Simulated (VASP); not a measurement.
Input:

```
CELL_PARAMETERS angstrom
      0.00000     2.91503     2.91503
      2.91503     0.00000     2.91503
      2.91503     2.91503     0.00000
ATOMIC_POSITIONS crystal
  Na 0.25000 0.25000 0.25000
  Na 0.75000 0.75000 0.75000
  S  0.00000 0.00000 0.00000
```

The numbers are results of PBEsol GGA, VASP's PBE PAW potentials (set 64) (plane waves; VASP), not measurements. Run with 480 eV cut-off, 6×6×6 Γ-centred mesh, Gaussian smearing of 0.050 eV, potentials Na_pv S.

### Question
The ions, cell shape and volume at an external pressure of 20.0 GPa are relaxed. Give the cell that the relaxation ends in.

### Answer

```
CELL_PARAMETERS angstrom
      0.00000     2.91357     2.91357
      2.91357     0.00000     2.91357
      2.91357     2.91357     0.00000
ATOMIC_POSITIONS crystal
  Na 0.25000 0.25000 0.25000
  Na 0.75000 0.75000 0.75000
  S  0.00000 0.00000 0.00000
```
Space group Fm-3m (225), at a tolerance of 0.03 Å.

### Question
How do energy and volume change from the first to the last step?

### Answer
The energy (σ→0) changes by +3.1 meV/atom and the volume by -0.2 %, in 3 ionic steps. The starting cell came from an earlier relaxation at 20 GPa. It reads 19.84 GPa here because the plane-wave basis was set up anew for the compressed cell, so these small changes are a numerical correction, not the compression from zero pressure.

```tsv
step	E(σ→0) (eV)	max force (eV/Å)	pressure (GPa)	volume (Å³)
1	-9.4771	0.000	19.84	49.54
2	-9.4626	0.000	20.10	49.42
3	-9.4678	0.000	20.00	49.47
```

The compound is Na2S in the antifluorite structure. This run relaxes it under an external pressure of 20 GPa, where real Na2S takes denser structures, so the cell is that of a metastable phase. Symmetry was kept, so distortions that lower it aren't found.
